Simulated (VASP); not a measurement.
All values below come from PBE GGA, VASP's PBE PAW potentials (set 64) (plane waves; VASP 6.6.1).

VASP input:

**INCAR**
```
# general
SYSTEM = Na2S
PREC   = Accurate
ENCUT  = 400
LREAL  = .FALSE.
LASPH  = .TRUE.

# electronic loop
EDIFF  = 1E-6
NELM   = 100
ALGO   = Normal

# smearing
ISMEAR = -5

# functional
GGA    = PE

# ions
ISIF   = 2

# output
LWAVE  = .FALSE.
LCHARG = .FALSE.
```

File POSCAR:
```
Na2S
4.7169680
  0.0000000000   0.7071067686   0.7071067686
  0.7071067686   0.0000000000   0.7071067686
  0.7071067686   0.7071067686   0.0000000000
Na S
2 1
Cartesian
  0.3535533843   0.3535533843   0.3535533843
  1.0606601529   1.0606601529   1.0606601529
  0.0000000000   0.0000000000   0.0000000000
```

### KPOINTS
```
Automatic mesh
0
Gamma
5 5 5
0 0 0
```

POTCAR, in this order: Na_pv S (PBE.64 set). Program: vasp_std.

Output of the run:

File OSZICAR:
```
       N       E                     dE             d eps       ncg     rms          rms(c)
DAV:   1     0.134582848698E+03    0.13458E+03   -0.94360E+03   280   0.124E+03
DAV:   2     0.469620834676E-01   -0.13454E+03   -0.13265E+03   298   0.336E+02
DAV:   3    -0.106076098235E+02   -0.10655E+02   -0.10610E+02   340   0.941E+01
DAV:   4    -0.108290873465E+02   -0.22148E+00   -0.22124E+00   334   0.141E+01
DAV:   5    -0.108329940425E+02   -0.39067E-02   -0.39064E-02   366   0.195E+00    0.364E+00
DAV:   6    -0.100018697951E+02    0.83112E+00   -0.18738E+00   296   0.654E+00    0.285E+00
DAV:   7    -0.995197466459E+01    0.49895E-01   -0.22607E-01   304   0.235E+00    0.190E+00
DAV:   8    -0.996127255797E+01   -0.92979E-02   -0.19866E-02   286   0.127E+00    0.640E-01
DAV:   9    -0.996112229085E+01    0.15027E-03   -0.53591E-04   364   0.191E-01    0.485E-01
DAV:  10    -0.996307884486E+01   -0.19566E-02   -0.50873E-03   280   0.414E-01    0.177E-01
DAV:  11    -0.996305810463E+01    0.20740E-04   -0.11315E-04   346   0.915E-02    0.922E-02
DAV:  12    -0.996309737299E+01   -0.39268E-04   -0.11442E-04   280   0.819E-02    0.384E-02
DAV:  13    -0.996309962631E+01   -0.22533E-05   -0.97046E-06   310   0.196E-02    0.135E-02
DAV:  14    -0.996309924725E+01    0.37906E-06   -0.10740E-06   224   0.907E-03
   1 F= -.99630992E+01 E0= -.99630992E+01  d E =0.000000E+00
```

**OUTCAR**
```
------------------------ aborting loop because EDIFF is reached ----------------------------------------
  FORCE on cell =-STRESS in cart. coord.  units (eV):
  Direction    XX          YY          ZZ          XY          YZ          ZX
  --------------------------------------------------------------------------------------
  Total       -0.6214560     -0.6214560     -0.6214560     -0.0000000      0.0000000      0.0000000
  in kB      -13.4167457    -13.4167457    -13.4167457     -0.0000000      0.0000000      0.0000000
  external PRESSURE =     -13.4167457 kB  Pullay stress =       0.0000000 kB
  volume of cell :       74.21
      direct lattice vectors                 reciprocal lattice vectors
     0.000000000  3.335400000  3.335400000    -0.149907058  0.149907058  0.149907058
     3.335400000  0.000000000  3.335400000     0.149907058 -0.149907058  0.149907058
     3.335400000  3.335400000  0.000000000     0.149907058  0.149907058 -0.149907058
 POSITION                                       TOTAL-FORCE (eV/Angst)
 -----------------------------------------------------------------------------------
      1.66770      1.66770      1.66770        -0.000000     -0.000000     -0.000000
      5.00310      5.00310      5.00310         0.000000      0.000000      0.000000
      0.00000      0.00000      0.00000        -0.000000     -0.000000      0.000000
 -----------------------------------------------------------------------------------
    total drift:                               -0.000000     -0.000000      0.000000
  FREE ENERGIE OF THE ION-ELECTRON SYSTEM (eV)
  ---------------------------------------------------
  free  energy   TOTEN  =        -9.9630992473 eV

  energy  without entropy=       -9.9630992473  energy(sigma->0) =       -9.96309925
```
(Selected blocks of OUTCAR.)

The compound is Na2S in the antifluorite structure. The cell was not relaxed at this level. The run is one of a series of settings (ISMEAR = -5, SIGMA removed against the base run), some of them coarse on purpose.
